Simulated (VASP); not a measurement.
A 63-atom supercell of BN (zinc blende) holds B vacancy in charge state -2. It is relaxed twice, with the total moment held at 1 and at 3 μB. All values below come from PBE GGA, VASP's PBE PAW potentials (set 64) (plane waves; VASP). Settings: PREC = Normal, LREAL = Auto, ISYM = 0, NELECT = 255.0, EDIFF = 1E-5, 400 eV cut-off, 1×1×1 Γ-centred mesh, Gaussian smearing of 0.050 eV, potentials B N.

The cell is charged, with a uniform compensating background. The supercell is sampled at Γ alone, which is coarse: total energies, pressure and levels can be off, energies of defects by several tenths of an eV.

**Question.** Which spin state lies lower, and by how much?

**Answer.** The state with 1 μB lies lower, by 3.03 eV. At this charge the vacancy's three upper levels hold five electrons, so only one can be unpaired. To reach 3 μB, an electron must be lifted to a level near the host's conduction band, which is why the gap is so large. In both runs the smearing spreads the holes over the three nearly degenerate levels, so a Jahn–Teller distortion may be missed.

The cell is a supercell with a defect, built from BN (zinc blende).
